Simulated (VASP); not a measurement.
Crystal: CmAs.

```xyz
2
Lattice="0.0234 2.9948 3.0271 2.9871 0.0666 2.9839 2.9587 2.9232 0.0950" Properties=species:S:1:pos:R:3 pbc="T T T"
Cm    2.9971    2.9092    2.8484
As    3.1953    3.1650    5.8902
```

The cell was built by a generator and needn't be a form met in nature.

Base run:

| Quantity | Value |
| --- | --- |
| Program | VASP 6.6.1 |
| Functional | PBE |
| Potentials or basis | VASP PAW PBE potentials, release 64 (Cm, As) |
| Cutoff | 520 eV |
| k mesh | 5 × 5 × 5, shifted |
| Occupations | fermi-dirac, width 0.1 eV |
| Spin | collinear spin, twin_end start |
| Starting moments | [7.42, -0.13] μB |
| Hubbard terms | Cm f U = 5.51 eV |

Its results: band gap on the k mesh 0.15 eV, indirect (least direct gap 0.34 eV); pressure 5.2 GPa; largest force 1.398 eV/Å.

**Question.** The run is repeated on the same cell with these changes: spin from collinear spin, twin_end start to no spin polarisation; further incar settings from ALGO = Normal; EDIFF = 1e-06; NBANDS = 22 to ALGO = Normal; EDIFF = 1e-06; NBANDS = 18. What comes out?

**Answer.** Band gap on the k mesh none (metal or under the smearing width); pressure 3.8 GPa; largest force 1.344 eV/Å.

Caveats: some runs use coarse meshes; spin-orbit coupling is left out, which moves the levels of the heavy elements; the U is typed as a test and isn't derived for this compound; forces of over 1 eV/Å show positions far from the minimum, so gaps and moduli don't describe the material at rest; the magnetic or orbital state may not be the lowest (some runs); U without spin polarisation on a metal has little footing (some runs).

A k mesh can miss the band edges.

Time and hardware: of two timed runs behind this (PBE+U single point; inputs of 2 atoms), the shorter took 85 s of wall time and the longer 3.3 min, on one MPI rank of Intel Xeon Platinum 8488C (Sapphire Rapids). Launch command: `mpirun -np 1 vasp_std > vasp.out`. The hosts were shared with other jobs, which can slow a run.
